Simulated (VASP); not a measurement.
# Ni (Fm-3m) in VASP: a series of runs

The runs below take Ni through single point, with LDA, PBE, PBEsol.

Everything below comes from runs of VASP 6.6.1. Logs are shortened: lines on timing, memory, paths and dates and some standing lists are left out, and cuts for length are marked.

### 1 Starting point

Symmetry: Fm-3m, No. 225, cubic system. The conventional cell has a = 3.520 Å, b = 3.520 Å, c = 3.520 Å, α = 90.00°, β = 90.00°, γ = 90.00°. Ni (site symmetry m-3m) has 12 Ni at 2.49 Å as nearest neighbours.

The cell was built by a generator and needn't be a form met in nature.

### 2 Single point, LDA, collinear spin, ferromagnetic start

Input file INCAR:

```
ALGO = Normal
EDIFF = 1E-7
ENCUT = 300
ISIF = 2
ISMEAR = 1
ISPIN = 2
LASPH = T
LCHARG = F
LMAXMIX = 4
LORBIT = 11
LREAL = F
LWAVE = F
MAGMOM = 0.8
NBANDS = 15
NELM = 120
PREC = Accurate
SIGMA = 0.1
```

Input file KPOINTS:

```
k-points
0
Gamma
  31 31 31
```

Input file POSCAR:

```
Ni
1.0
    0.0000000000      1.7600000000      1.7600000000
    1.7600000000      0.0000000000      1.7600000000
    1.7600000000      1.7600000000      0.0000000000
Ni
1
Direct
    0.0000000000      0.0000000000      0.0000000000
```

Potentials or basis: VASP PAW LDA potentials, release 64 (Ni).

Run with:

```bash
$ cat potpaw_LDA.64/Ni/POTCAR > POTCAR
$ mpirun -np 1 vasp_std > vasp.out
```

OUTCAR:

```text
EDIFF = 1E-7
   ENCUT = 300
   ISIF = 2
   ISMEAR = 1
   ISPIN = 2
   LASPH = T
   LORBIT = 11
   LREAL = F
   NELM = 120
   PREC = Accurate

 ion  position               nearest neighbor table
   1  0.000  0.000  0.000-

  LATTYP: Found a face centered cubic cell.
 ALAT       =     3.5200000000

  Lattice vectors:

 A1 = (   0.0000000000,   1.7600000000,   1.7600000000)
 A2 = (   1.7600000000,   0.0000000000,   1.7600000000)
 A3 = (   1.7600000000,   1.7600000000,   0.0000000000)

Analysis of symmetry for initial positions (statically):
=====================================================================
 Subroutine PRICEL returns:
 Original cell was already a primitive cell.

 Routine SETGRP: Setting up the symmetry group for a
 face centered cubic supercell.

 Subroutine GETGRP returns: Found 48 space group operations
 (whereof 48 operations were pure point group operations)
 out of a pool of 48 trial point group operations.

The static configuration has the point symmetry O_h .

Analysis of symmetry for dynamics (positions and initial velocities):
=====================================================================
 Subroutine PRICEL returns:
 Original cell was already a primitive cell.

 Routine SETGRP: Setting up the symmetry group for a
 face centered cubic supercell.

 Subroutine GETGRP returns: Found 48 space group operations
 (whereof 48 operations were pure point group operations)
 out of a pool of 48 trial point group operations.

The dynamic configuration has the point symmetry O_h .

Analysis of structural, dynamic, and magnetic symmetry:
=====================================================================
 Subroutine PRICEL returns:
 Original cell was already a primitive cell.

 Routine SETGRP: Setting up the symmetry group for a
 face centered cubic supercell.

 Subroutine GETGRP returns: Found 48 space group operations
 (whereof 48 operations were pure point group operations)
 out of a pool of 48 trial point group operations.

The overall configuration has the point symmetry O_h .

 Subroutine INISYM returns: Found 48 space group operations
 (whereof 48 operations are pure point group operations),
 and found     1 'primitive' translations

----------------------------------------------------------------------------------------

                                     Primitive cell

  volume of cell :      10.9036

  direct lattice vectors                    reciprocal lattice vectors
     0.000000000  1.760000000  1.760000000    -0.284090909  0.284090909  0.284090909
     1.760000000  0.000000000  1.760000000     0.284090909 -0.284090909  0.284090909
     1.760000000  1.760000000  0.000000000     0.284090909  0.284090909 -0.284090909

  length of vectors
     2.489015870  2.489015870  2.489015870     0.492059889  0.492059889  0.492059889

  position of ions in fractional coordinates (direct lattice)
[... 126 lines left out ...]

  energy without entropy =       -6.53863472  energy(sigma->0) =       -6.53874689

 E-fermi :   9.0099     XC(G=0): -13.6014

 val. band max:        9.0096182638   @ k =   0.4839   0.3871   0.0968
 cond. band min:       9.0108127250   @ k =   0.4194   0.1935   0.0645
 fundamental gap:      0.0011944611
 Fermi energy:         9.0099237050

 spin component 1

 k-point     1 :       0.0000    0.0000    0.0000
  band No.  band energies     occupation
      1       0.0276      1.00000
      2       6.6678      1.00000
      3       6.6678      1.00000
      4       6.6678      1.00000
      5       7.8208      1.00000
      6       7.8208      1.00000
      7      32.7740      0.00000
      8      36.5040      0.00000
      9      36.5040      0.00000
     10      36.5040      0.00000
     11      39.4991      0.00000
     12      39.4991      0.00000
     13      39.4991      0.00000
     14      42.6560      0.00000
[... 403 lines left out ...]
      4       6.9044      1.00000
      5       7.8249      1.00000
      6       7.9683      1.00000
      7      23.5927      0.00000
      8      32.5977      0.00000
      9      33.2795      0.00000
     10      35.7658      0.00000
     11      38.6573      0.00000
     12      40.9280      0.00000
     13      41.5546      0.00000
     14      45.3017      0.00000
     15      47.4148      0.00000

 [... further k-points ...]

 spin component 2

 k-point     1 :       0.0000    0.0000    0.0000
  band No.  band energies     occupation
      1       0.0650      1.00000
      2       7.2731      1.00000
      3       7.2731      1.00000
      4       7.2731      1.00000
      5       8.3725      1.00000
      6       8.3725      1.00000
      7      32.7514      0.00000
      8      36.5496      0.00000
      9      36.5496      0.00000
     10      36.5496      0.00000
     11      39.6539      0.00000
     12      39.6539      0.00000
     13      39.6539      0.00000
     14      42.6270      0.00000
[... 403 lines left out ...]
      4       7.4890      1.00000
      5       8.4026      1.00000
      6       8.5510      1.00000
      7      23.7629      0.00000
      8      32.6063      0.00000
      9      33.4064      0.00000
     10      35.8778      0.00000
     11      38.7320      0.00000
     12      41.0016      0.00000
     13      41.6147      0.00000
     14      45.4352      0.00000
     15      47.5508      0.00000

 [... further k-points ...]

------------------------ aborting loop because EDIFF is reached ----------------------------------------

  FORCE on cell =-STRESS in cart. coord.  units (eV):
  Direction    XX          YY          ZZ          XY          YZ          ZX
  --------------------------------------------------------------------------------------
  -------------------------------------------------------------------------------------
  Total       -1.2038828     -1.2038828     -1.2038828     -0.0000000      0.0000000      0.0000000
  in kB     -176.8995787   -176.8995787   -176.8995787     -0.0000000      0.0000000      0.0000000
  external PRESSURE =    -176.8995787 kB  Pullay stress =       0.0000000 kB

 VOLUME and BASIS-vectors are now :
 -----------------------------------------------------------------------------
  energy-cutoff  :      300.00
  volume of cell :       10.90
      direct lattice vectors                 reciprocal lattice vectors
     0.000000000  1.760000000  1.760000000    -0.284090909  0.284090909  0.284090909
     1.760000000  0.000000000  1.760000000     0.284090909 -0.284090909  0.284090909
     1.760000000  1.760000000  0.000000000     0.284090909  0.284090909 -0.284090909

 POSITION                                       TOTAL-FORCE (eV/Angst)
 -----------------------------------------------------------------------------------
      0.00000      0.00000      0.00000         0.000000      0.000000      0.000000
 -----------------------------------------------------------------------------------
    total drift:                               -0.000000     -0.000000     -0.000000

  FREE ENERGIE OF THE ION-ELECTRON SYSTEM (eV)
  ---------------------------------------------------
  free  energy   TOTEN  =        -6.5388029804 eV

  energy  without entropy=       -6.5386347185  energy(sigma->0) =       -6.53874689

 total charge

# of ion       s       p       d       tot
------------------------------------------
    1        0.498   0.494   8.313   9.306

 magnetization (x)

# of ion       s       p       d       tot
------------------------------------------
    1       -0.005  -0.019   0.619   0.596
```

Run time: 2 min. Hardware: 1 thread of Intel Xeon Platinum 8259CL at 2.50GHz (Skylake/Cascade Lake), shared host; peak memory 0.2 GiB.

Results:

* Free energy: -6.5388 eV
* Band gap on the k mesh: none (metal or under the smearing width)
* Net moment: 0.59 μB per cell
* Site moments: Ni +0.60 μB
* Valence electrons inside the program's atomic spheres: Ni 9.31

Levels at points of the mesh, in eV from the Fermi level:
Spin up:
```
           k point  band 3  band 4  band 5  band 6  band 7  band 8
(0.00, 0.00, 0.00)   -2.34   -2.34   -1.19   -1.19   23.76   27.49
```
Spin down:
```tsv
k point	band 1	band 2	band 3	band 4	band 5	band 6	band 7	band 8	band 9	band 10
(0.00, 0.00, 0.00)	-8.94	-1.74	-1.74	-1.74	-0.64	-0.64	23.74	27.54	27.54	27.54
```

Caveat: the cutoff is under 1.25 times the usual one of these potentials, so pressure, stress and relaxed cells hold a basis-set (Pulay) error.

### 3 Single point, LDA, collinear spin, ferromagnetic start

Edit INCAR of step 2 so:

```diff
@@ -2,3 +2,3 @@
 EDIFF = 1E-7
-ENCUT = 300
+ENCUT = 520
 ISIF = 2
```

KPOINTS is that of step 2.

POSCAR is that of step 2.

Potentials or basis: VASP PAW LDA potentials, release 64 (Ni).

Run with:

```bash
$ cat potpaw_LDA.64/Ni/POTCAR > POTCAR
$ mpirun -np 1 vasp_std > vasp.out
```

Run time: 6.1 min. Hardware: 1 thread of Intel Xeon Platinum 8259CL at 2.50GHz (Skylake/Cascade Lake), shared host; peak memory 0.29 GiB.

The run converged. Its results:

| Item | Value |
| --- | --- |
| Free energy | -6.5271 eV |
| Pressure | -17.4 GPa |
| Band gap on the k mesh | none (metal or under the smearing width) |
| Net moment | 0.59 μB per cell |
| Site moments | Ni +0.59 μB |
| Valence electrons inside the program's atomic spheres | Ni 9.32 |

Levels at points of the mesh, in eV from the Fermi level:
Spin up:
```tsv
k point	band 3	band 4	band 5	band 6	band 7	band 8
(0.00, 0.00, 0.00)	-2.34	-2.34	-1.19	-1.19	23.77	27.50
```
Spin down:
```tsv
k point	band 3	band 4	band 5	band 6	band 7	band 8
(0.00, 0.00, 0.00)	-1.74	-1.74	-0.64	-0.64	23.74	27.54
```

Caveat: so large a pressure means that the cell lies far from this level's equilibrium, or that cutoff or potentials fall short.

### 4 Single point, PBE, collinear spin, ferromagnetic start

Edit INCAR of step 3 so:

```diff
@@ -3,2 +3,3 @@
 ENCUT = 520
+GGA = PE
 ISIF = 2
```

KPOINTS is that of step 3.

POSCAR is that of step 3.

Potentials or basis: VASP PAW PBE potentials, release 64 (Ni).

Run with:

```bash
$ cat potpaw_PBE.64/Ni/POTCAR > POTCAR
$ mpirun -np 1 vasp_std > vasp.out
```

It took 4.9 min on 1 thread of Intel Xeon Platinum 8259CL at 2.50GHz (Skylake/Cascade Lake), shared host; peak memory 0.3 GiB.

The run converged. Its results:

```yaml
Free_energy: -5.4700 eV
Pressure: -0.3 GPa
Band_gap_on_the_k_mesh: none (metal or under the smearing width)
Net_moment: 0.64 μB per cell
Site_moments: Ni +0.65 μB
Valence_electrons_inside_the_program's_atomic_spheres: Ni 9.31
```

Levels at points of the mesh, in eV from the Fermi level:
Spin up:
| k point | band 2 | band 3 | band 4 | band 5 | band 6 | band 7 | band 8 | band 9 |
| --- | --- | --- | --- | --- | --- | --- | --- | --- |
| (0.00, 0.00, 0.00) | -2.45 | -2.45 | -2.45 | -1.27 | -1.27 | 23.70 | 27.54 | 27.54 |
Spin down:
| k point | band 2 | band 3 | band 4 | band 5 | band 6 | band 7 | band 8 | band 9 |
| --- | --- | --- | --- | --- | --- | --- | --- | --- |
| (0.00, 0.00, 0.00) | -1.68 | -1.68 | -1.68 | -0.68 | -0.68 | 23.53 | 27.52 | 27.52 |

### 5 Single point, PBEsol, collinear spin, ferromagnetic start

Edit INCAR of step 4 so:

```diff
@@ -2,4 +2,4 @@
 EDIFF = 1E-7
-ENCUT = 520
-GGA = PE
+ENCUT = 200
+GGA = PS
 ISIF = 2
```

KPOINTS is that of step 4.

POSCAR is that of step 4.

Run with:

```bash
$ cat potpaw_PBE.64/Ni/POTCAR > POTCAR
$ mpirun -np 1 vasp_std > vasp.out
```

Run time: 67 s. Hardware: 1 thread of Intel Xeon Platinum 8259CL at 2.50GHz (Skylake/Cascade Lake), shared host; peak memory 0.17 GiB.

The run converged, but a check on its numbers failed (symmetry, net force, bounds or a known fault of this set-up), so they aren't taken as properties of the crystal.

Caveat: the cutoff lies under the usual one of these potentials, so the numbers hold a large basis-set error; the pressure on the cell as given is tens of GPa; the PAW data sets were made with another functional, which shifts forces and pressure a little.

### 6 Summary

| level | potentials or basis | cutoff (eV) | gap on the mesh (eV) | pressure (GPa) | moment (μB) |
| --- | --- | --- | --- | --- | --- |
| LDA | VASP PAW LDA potentials, release 64 (Ni) | 300 | none | - | 0.59 |
| LDA | VASP PAW LDA potentials, release 64 (Ni) | 520 | none | -17.4 | 0.59 |
| PBE | VASP PAW PBE potentials, release 64 (Ni) | 520 | none | -0.3 | 0.64 |

Alike in all rows: task single point; spin collinear, ferromagnetic start; cell as given; k mesh 31 × 31 × 31; smearing methfessel-paxton 0.1 eV.

Caveats: the cutoff is under 1.25 times the usual one of these potentials, so pressure, stress and relaxed cells hold a basis-set (Pulay) error (some runs); so large a pressure means that the cell lies far from this level's equilibrium, or that cutoff or potentials fall short (some runs).

Total energies depend on the potentials used, so only differences within one code and one set of settings carry meaning.
